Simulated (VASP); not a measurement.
Level of theory: PBEsol GGA, VASP's PBE PAW potentials (set 64) (plane waves; VASP).

VASP input:

INCAR:
```
! general
SYSTEM  = Mg2Sn
PREC    = Accurate
ENCUT   = 480   ! plane-wave cut-off (eV)
LREAL   = F
LASPH   = T

! electronic loop
EDIFF   = 1E-7
NELM    = 100
ALGO    = Normal   ! blocked Davidson
LMAXMIX = 4   ! l cut-off of mixed one-centre charges

! smearing
ISMEAR  = 1
SIGMA   = 0.1   ! width (eV)

! functional
GGA     = PS

! ions
IBRION  = 2   ! conjugate gradients
NSW     = 40   ! most ionic steps
ISIF    = 3
EDIFFG  = -0.01   ! ionic stop
PSTRESS = 200   ! kbar

! output
LWAVE   = F
LCHARG  = F
```

KPOINTS:
```
Automatic mesh
0
Gamma
8 8 8
0 0 0
```

File POSCAR:
```
Mg2Sn
1.0
  0.0000000000   3.3714256251   3.3714256251
  3.3714256251   0.0000000000   3.3714256251
  3.3714256251   3.3714256251   0.0000000000
Mg Sn
2 1
Cartesian
  1.6857128126   1.6857128126   1.6857128126
  5.0571384376   5.0571384376   5.0571384376
  6.7428512502   3.3714256251   3.3714256251
```

POTCAR, in this order: Mg Sn_d (PBE.64 set). Program: vasp_std.

Output

File OUTCAR:
```
 ion  position               nearest neighbor table
   1  0.250  0.250  0.250-   3 2.92   3 2.92   3 2.92   3 2.92   2 3.37   2 3.37   2 3.37   2 3.37
                             2 3.37   2 3.37
   2  0.750  0.750  0.750-   3 2.92   3 2.92   3 2.92   3 2.92   1 3.37   1 3.37   1 3.37   1 3.37
                             1 3.37   1 3.37
   3  0.000  0.000  0.000-   2 2.92   2 2.92   2 2.92   1 2.92   2 2.92   1 2.92   1 2.92   1 2.92
  LATTYP: Found a face centered cubic cell.
 ALAT       =     6.7428512502
 Subroutine PRICEL returns:
 Original cell was already a primitive cell.
 Subroutine GETGRP returns: Found 48 space group operations
The static configuration has the point symmetry O_h .
The dynamic configuration has the point symmetry O_h .
 Subroutine INISYM returns: Found 48 space group operations
 Subroutine IBZKPT returns following result:
 Found     29 irreducible k-points:

 Following reciprocal coordinates:
            Coordinates               Weight
  0.000000  0.000000  0.000000      1.000000
  0.125000  0.000000  0.000000      8.000000
  0.250000  0.000000  0.000000      8.000000
  0.375000  0.000000  0.000000      8.000000
  0.500000  0.000000  0.000000      4.000000
  0.125000  0.125000  0.000000      6.000000
  0.250000  0.125000  0.000000     24.000000
  0.375000  0.125000  0.000000     24.000000
  0.500000  0.125000  0.000000     24.000000
 -0.375000  0.125000  0.000000     24.000000
 -0.250000  0.125000  0.000000     24.000000
 -0.125000  0.125000  0.000000     12.000000
  0.250000  0.250000  0.000000      6.000000
  0.375000  0.250000  0.000000     24.000000
  0.500000  0.250000  0.000000     24.000000
 -0.375000  0.250000  0.000000     24.000000
 -0.250000  0.250000  0.000000     12.000000
  0.375000  0.375000  0.000000      6.000000
  0.500000  0.375000  0.000000     24.000000
 -0.375000  0.375000  0.000000     12.000000
  0.500000  0.500000  0.000000      3.000000
  0.375000  0.250000  0.125000     24.000000
  0.500000  0.250000  0.125000     48.000000
 -0.375000  0.250000  0.125000     24.000000
  0.500000  0.375000  0.125000     24.000000
 -0.375000  0.375000  0.125000     48.000000
 -0.250000  0.375000  0.125000     24.000000
 -0.375000  0.500000  0.125000     12.000000
 -0.250000  0.500000  0.250000      6.000000
   k-points           NKPTS =     29   k-points in BZ     NKDIM =     29   number of bands    NBANDS=     13
   number of dos      NEDOS =    301   number of ions     NIONS =      3
   total plane-waves  NPLWV =  46656
   dimension x,y,z NGX =    36 NGY =   36 NGZ =   36
   dimension x,y,z NGXF=    72 NGYF=   72 NGZF=   72
   ions per type =               2   1
   PREC   = accura    normal or accurate (medium, high low for compatibility)
   ISTART =      0    job   : 0-new  1-cont  2-samecut
   ICHARG =      2    charge: 1-file 2-atom 10-const
   ISPIN  =      1    spin polarized calculation?
   LNONCOLLINEAR =      F non collinear calculations
   LSORBIT =      F    spin-orbit coupling
   INIWAV =      1    electr: 0-lowe 1-rand  2-diag
   ENCUT  =  480.0 eV  35.28 Ry    5.94 a.u.   8.52  8.52  8.52*2*pi/ulx,y,z
   NELM   =    100;   NELMIN=  2; NELMDL= -5     # of ELM steps
   EDIFF  = 0.1E-06   stopping-criterion for ELM
   LREAL  =      F    real-space projection
   NLSPLINE    = F    spline interpolate recip. space projectors
   LMAXMIX     =    4 max onsite mixed and CHGCAR
   VOSKOWN=      0    Vosko Wilk Nusair interpolation
   EDIFFG = -.1E-01   stopping-criterion for IOM
   NSW    =     40    number of steps for IOM
   NBLOCK =      1;   KBLOCK =     40    inner block; outer block
   IBRION =      2    ionic relax: 0-MD 1-quasi-New 2-CG
   NFREE  =      1    steps in history (QN), initial steepest desc. (CG)
   ISIF   =      3    stress and relaxation
   ISYM   =      2    0-nonsym 1-usesym 2-fastsym
...
```

### OSZICAR
```
       N       E                     dE             d eps       ncg     rms          rms(c)
DAV:   1     0.828915195221E+02    0.82892E+02   -0.81223E+03   754   0.134E+03
DAV:   2    -0.241586041456E+01   -0.85307E+02   -0.83617E+02   769   0.297E+02
DAV:   3    -0.851215367960E+01   -0.60963E+01   -0.60440E+01   954   0.790E+01
DAV:   4    -0.866501705255E+01   -0.15286E+00   -0.15282E+00   898   0.141E+01
DAV:   5    -0.867120122894E+01   -0.61842E-02   -0.61839E-02  1066   0.255E+00    0.333E+00
DAV:   6    -0.840753049710E+01    0.26367E+00   -0.26670E-01   919   0.218E+00    0.184E+00
DAV:   7    -0.832850982112E+01    0.79021E-01   -0.23180E-01   899   0.335E+00    0.431E-01
DAV:   8    -0.832829328758E+01    0.21653E-03   -0.14570E-02   914   0.156E+00    0.160E-01
DAV:   9    -0.832825677883E+01    0.36509E-04   -0.12284E-03   929   0.470E-01    0.361E-02
DAV:  10    -0.832822834001E+01    0.28439E-04   -0.11866E-04   909   0.656E-02    0.155E-02
DAV:  11    -0.832823086623E+01   -0.25262E-05   -0.27586E-05   877   0.520E-02    0.107E-02
DAV:  12    -0.832823052143E+01    0.34480E-06   -0.13065E-06   919   0.155E-02    0.644E-03
DAV:  13    -0.832823045673E+01    0.64700E-07   -0.63820E-07   944   0.957E-03
   1 F= 0.12390864E+01 E0= 0.12388429E+01  d E =0.123909E+01
       N       E                     dE             d eps       ncg     rms          rms(c)
DAV:   1    -0.643424952171E+02   -0.56014E+02   -0.61949E+02   919   0.255E+02    0.545E+01
DAV:   2    -0.703771179962E+01    0.57305E+02   -0.31379E+02   764   0.649E+02    0.107E+01
DAV:   3    -0.520087356889E+01    0.18368E+01   -0.26477E+01   854   0.711E+01    0.677E+00
DAV:   4    -0.457704079101E+01    0.62383E+00   -0.46579E+00   802   0.131E+01    0.209E+00
DAV:   5    -0.456830465106E+01    0.87361E-02   -0.23179E-01   895   0.407E+00    0.214E+00
DAV:   6    -0.454153421879E+01    0.26770E-01   -0.15315E-02  1000   0.113E+00    0.152E+00
DAV:   7    -0.450036808233E+01    0.41166E-01   -0.16054E-01   884   0.497E+00    0.157E+00
DAV:   8    -0.449932268792E+01    0.10454E-02   -0.52300E-03   849   0.711E-01    0.116E+00
DAV:   9    -0.449906724672E+01    0.25544E-03   -0.33854E-04  1024   0.207E-01    0.600E-01
DAV:  10    -0.449902515239E+01    0.42094E-04   -0.47016E-05   884   0.750E-02    0.317E-01
DAV:  11    -0.449901592480E+01    0.92276E-05   -0.46624E-05   859   0.949E-02    0.725E-02
DAV:  12    -0.449901703521E+01   -0.11104E-05   -0.40658E-06   899   0.164E-02    0.221E-02
DAV:  13    -0.449901688168E+01    0.15353E-06   -0.46887E-07   938   0.106E-02    0.126E-02
DAV:  14    -0.449901691272E+01   -0.31049E-07   -0.10995E-07   450   0.586E-03
   2 F= 0.12882032E+01 E0= 0.12881511E+01  d E =0.491167E-01
       N       E                     dE             d eps       ncg     rms          rms(c)
DAV:   1    -0.173190894796E+02   -0.12820E+02   -0.25547E+02   954   0.385E+02    0.157E+01
DAV:   2    -0.948271106845E+01    0.78364E+01   -0.16361E+01   914   0.621E+01    0.737E+00
DAV:   3    -0.765487333289E+01    0.18278E+01   -0.61641E+00   935   0.371E+01    0.130E+00
DAV:   4    -0.755886163845E+01    0.96012E-01   -0.32212E-01   899   0.741E+00    0.570E-01
DAV:   5    -0.753327744575E+01    0.25584E-01   -0.20664E-02  1102   0.171E+00    0.244E-01
DAV:   6    -0.752983828453E+01    0.34392E-02   -0.10352E-02   924   0.185E+00    0.844E-02
DAV:   7    -0.752951716242E+01    0.32112E-03   -0.25394E-04   924   0.257E-01    0.387E-02
DAV:   8    -0.752950719955E+01    0.99629E-05   -0.57639E-05  1150   0.111E-01    0.511E-03
DAV:   9    -0.752950760465E+01   -0.40509E-06   -0.68795E-07   879   0.847E-03    0.249E-03
DAV:  10    -0.752950764187E+01   -0.37222E-07   -0.20069E-08   437   0.135E-03
   3 F= -.97004924E-01 E0= -.97145883E-01  d E =-.133609E+01
       N       E                     dE             d eps       ncg     rms          rms(c)
DAV:   1    -0.747968403426E+01    0.49824E-01   -0.26115E-01   934   0.906E+00    0.613E-01
DAV:   2    -0.746842535464E+01    0.11259E-01   -0.20921E-02   889   0.264E+00    0.261E-01
DAV:   3    -0.746628301600E+01    0.21423E-02   -0.52314E-03   954   0.124E+00    0.565E-02
DAV:   4    -0.746613218870E+01    0.15083E-03   -0.26860E-04   826   0.172E-01    0.140E-02
DAV:   5    -0.746612098329E+01    0.11205E-04   -0.10960E-05  1097   0.340E-02    0.563E-03
DAV:   6    -0.746611823222E+01    0.27511E-05   -0.39788E-06   872   0.322E-02    0.160E-03
DAV:   7    -0.746611849416E+01   -0.26194E-06   -0.15729E-07   696   0.358E-03    0.996E-04
DAV:   8    -0.746611842654E+01    0.67623E-07   -0.80248E-09   392   0.927E-04
   4 F= -.99530167E-01 E0= -.99669143E-01  d E =-.133862E+01
       N       E                     dE             d eps       ncg     rms          rms(c)
DAV:   1    -0.743091015198E+01    0.35208E-01   -0.98559E-02   934   0.560E+00    0.376E-01
DAV:   2    -0.742667191278E+01    0.42382E-02   -0.78475E-03   889   0.162E+00    0.161E-01
DAV:   3    -0.742586474884E+01    0.80716E-03   -0.19859E-03   959   0.765E-01    0.347E-02
DAV:   4    -0.742581050868E+01    0.54240E-04   -0.10232E-04   821   0.107E-01    0.868E-03
DAV:   5    -0.742580669160E+01    0.38171E-05   -0.42367E-06  1102   0.217E-02    0.347E-03
DAV:   6    -0.742580611719E+01    0.57441E-06   -0.15413E-06   872   0.202E-02    0.989E-04
DAV:   7    -0.742580631025E+01   -0.19306E-06   -0.44592E-08   387   0.222E-03    0.526E-04
DAV:   8    -0.742580627722E+01    0.33032E-07   -0.12132E-08   392   0.178E-03
   5 F= -.99384707E-01 E0= -.99522781E-01  d E =-.133847E+01
       N       E                     dE             d eps       ncg     rms          rms(c)
DAV:   1    -0.747975141587E+01   -0.53945E-01   -0.13595E-01   939   0.666E+00    0.436E-01
DAV:   2    -0.747402830051E+01    0.57231E-02   -0.10579E-02   894   0.186E+00    0.188E-01
DAV:   3    -0.747290311424E+01    0.11252E-02   -0.27942E-03   959   0.903E-01    0.399E-02
DAV:   4    -0.747281484690E+01    0.88267E-04   -0.14253E-04   829   0.130E-01    0.105E-02
DAV:   5    -0.747280582048E+01    0.90264E-05   -0.69101E-06  1139   0.287E-02    0.418E-03
DAV:   6    -0.747280212072E+01    0.36998E-05   -0.23432E-06   889   0.256E-02    0.123E-03
DAV:   7    -0.747280171422E+01    0.40650E-06   -0.69279E-08   421   0.287E-03    0.645E-04
DAV:   8    -0.747280175597E+01   -0.41756E-07   -0.16954E-08   392   0.221E-03
   6 F= -.99427258E-01 E0= -.99566424E-01  d E =-.425511E-04
       N       E                     dE             d eps       ncg     rms          rms(c)
DAV:   1    -0.745210169291E+01    0.20700E-01   -0.30860E-02   934   0.314E+00    0.210E-01
DAV:   2    -0.745077880698E+01    0.13229E-02   -0.24442E-03   889   0.901E-01    0.898E-02
DAV:   3    -0.745052763605E+01    0.25117E-03   -0.62417E-04   959   0.428E-01    0.193E-02
DAV:   4    -0.745051227324E+01    0.15363E-04   -0.32039E-05   826   0.603E-02    0.490E-03
DAV:   5    -0.745051136635E+01    0.90689E-06   -0.13513E-06  1087   0.124E-02    0.195E-03
DAV:   6    -0.745051147685E+01   -0.11050E-06   -0.49340E-07   774   0.115E-02    0.548E-04
DAV:   7    -0.745051159924E+01   -0.12239E-06   -0.14391E-08   392   0.127E-03    0.301E-04
DAV:   8    -0.745051157916E+01    0.20082E-07   -0.40319E-09   392   0.105E-03
   7 F= -.99627760E-01 E0= -.99766332E-01  d E =-.243053E-03
```

File OUTCAR:
```
------------------------ aborting loop because EDIFF is reached ----------------------------------------
  FORCE on cell =-STRESS in cart. coord.  units (eV):
  Direction    XX          YY          ZZ          XY          YZ          ZX
  --------------------------------------------------------------------------------------
  Total        7.3519223      7.3519223      7.3519223      0.0000000      0.0000000      0.0000000
  in kB      200.0282533    200.0282533    200.0282533      0.0000000      0.0000000      0.0000000
  external PRESSURE =       0.0282533 kB  Pullay stress =     200.0000000 kB
  volume of cell :       58.89
      direct lattice vectors                 reciprocal lattice vectors
     0.000000000  3.087901108  3.087901108    -0.161922284  0.161922284  0.161922284
     3.087901108  0.000000000  3.087901108     0.161922284 -0.161922284  0.161922284
     3.087901108  3.087901108 -0.000000000     0.161922284  0.161922284 -0.161922284
  FREE ENERGIE OF THE ION-ELECTRON SYSTEM (eV)
  ---------------------------------------------------
  free  energy   TOTEN  =        -7.4505115792 eV

  energy  without entropy=       -7.4509272961  energy(sigma->0) =       -7.45065015
  enthalpy is  TOTEN    =        -0.0996277601 eV   P V=        7.3508838191

 reached required accuracy - stopping structural energy minimisation
```
(Selected blocks of OUTCAR.)

File CONTCAR:
```
Mg2Sn
   1.00000000000000
     0.0000000000000000    3.0879011076421361    3.0879011076421361
     3.0879011076421361    0.0000000000000000    3.0879011076421361
     3.0879011076421361    3.0879011076421361   -0.0000000000000000
  Mg              Sn
     2     1
Direct
     0.2500000000000000    0.2500000000000000    0.2500000000000000
     0.7500000000000000    0.7500000000000000    0.7500000000000000
     0.0000000000000000    0.0000000000000000    0.0000000000000000
```

OUTCAR:
```
 val. band max:        6.2172977358   @ k =  -0.1250   0.1250   0.0000

 cond. band min:       6.3564120578   @ k =   0.0000   0.0000   0.0000


 Fermi energy:         6.2850216096

 k-point     1 :       0.0000    0.0000    0.0000
  band No.  band energies     occupation
      1     -14.7594      2.00000
      2     -14.7594      2.00000
      3     -14.7594      2.00000
      4     -14.6810      2.00000
      5     -14.6810      2.00000
      6      -4.1670      2.00000
      7       6.3564      0.07073
      8       6.3564      0.07073
      9       6.3564      0.07073
     10       9.0144      0.00000
     11       9.0144      0.00000
     12       9.0144      0.00000
     13       9.3357      0.00000

 k-point     2 :       0.1250    0.0000    0.0000
  band No.  band energies     occupation
      1     -14.7592      2.00000
      2     -14.7580      2.00000
      3     -14.7580      2.00000
      4     -14.6809      2.00000
      5     -14.6809      2.00000
      6      -4.0013      2.00000
      7       4.9716      2.00000
      8       6.1380      2.05795
      9       6.1380      2.05795
     10       8.8804      0.00000
     11       9.3623      0.00000
     12       9.3623      0.00000
     13      10.6027      0.00000

 k-point     3 :       0.2500    0.0000    0.0000
  band No.  band energies     occupation
      1     -14.7587      2.00000
      2     -14.7546      2.00000
      3     -14.7546      2.00000
      4     -14.6803      2.00000
      5     -14.6803      2.00000
      6      -3.5231      2.00000
      7       2.9714      2.00000
      8       5.7591      2.00000
      9       5.7591      2.00000
     10       8.5111      0.00000
     11       9.4394      0.00000
     12       9.4394      0.00000
     13      11.3939      0.00000

 k-point     4 :       0.3750    0.0000    0.0000
  band No.  band energies     occupation
      1     -14.7583      2.00000
      2     -14.7515      2.00000
      3     -14.7515      2.00000
...
```

Energy and stress use the plane-wave basis of the starting cell. Unless said otherwise, spin-orbit coupling is left out, though it shifts the bands of the heavy elements here.

The compound is Mg2Sn in the antifluorite structure. This run relaxes it under an external pressure of 20 GPa. Symmetry was kept, so distortions that lower it aren't found.
